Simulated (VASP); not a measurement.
A convergence study with VASP on NiSb (NiAs type): a few settings are varied, all else stays as given below, so the limit is that of these other settings. The cell's lengths are 1 % over those of the tabulated start and one atom is moved, so it is off equilibrium.

```
NiSb
1.0
    1.98465    -3.43751     0.00000
    1.98465     3.43751     0.00000
    0.00000     0.00000     5.18130
Ni Sb
2 2
Direct
  0.00000   0.00000   0.50000
  0.00000   0.00000   0.00000
  0.33333   0.66667   0.25000
  0.68193   0.34860   0.75000
```

The numbers are results of PBE GGA, VASP's PBE PAW potentials (set 64) (plane waves; VASP), not measurements. The last row used: LREAL = Auto, 600 eV cut-off, 8×8×6 Γ-centred mesh, first-order Methfessel-Paxton smearing of 0.10 eV, potentials Ni Sb.

```
setting                                        E (eV/atom)  pressure (GPa)  largest force (eV/Å)  plane waves
---------------------------------------------  -----------  --------------  --------------------  -----------
ENCUT = 300, LREAL = .FALSE., PREC = Normal        -5.0784           -0.08                 0.391          855
ENCUT = 400, LREAL = .FALSE., PREC = Normal        -5.0750           -0.23                 0.390         1303
ENCUT = 500, LREAL = .FALSE., PREC = Normal        -5.0746           -0.03                 0.390         1808
ENCUT = 600, LREAL = .FALSE., PREC = Normal        -5.0745           -0.06                 0.390         2374
ENCUT = 500, LREAL = .FALSE., PREC = Accurate      -5.0746           -0.03                 0.390         1808
ENCUT = 600, LREAL = .FALSE., PREC = Accurate      -5.0745           -0.06                 0.390         2374
ENCUT = 300, LREAL = Auto, PREC = Normal           -5.0779           -0.07                 0.406          855
ENCUT = 400, LREAL = Auto, PREC = Normal           -5.0748           -0.18                 0.389         1303
ENCUT = 500, LREAL = Auto, PREC = Normal           -5.0753           -0.09                 0.403         1808
ENCUT = 600, LREAL = Auto, PREC = Normal           -5.0753            0.02                 0.395         2374
ENCUT = 300, LREAL = Auto, PREC = Accurate         -5.0791           -0.09                 0.387          855
ENCUT = 400, LREAL = Auto, PREC = Accurate         -5.0752           -0.24                 0.391         1303
ENCUT = 500, LREAL = Auto, PREC = Accurate         -5.0748           -0.05                 0.391         1808
ENCUT = 600, LREAL = Auto, PREC = Accurate         -5.0750            0.00                 0.382         2374
```

Left out are rungs that failed or repeat a setting and relaxations that didn't move; long series are thinned to 24 rows.

The compound is NiSb in the NiAs type structure. The cell was not relaxed at this level, it is distorted from the ideal structure. The run is not spin-polarised, so no magnetic state was tried.
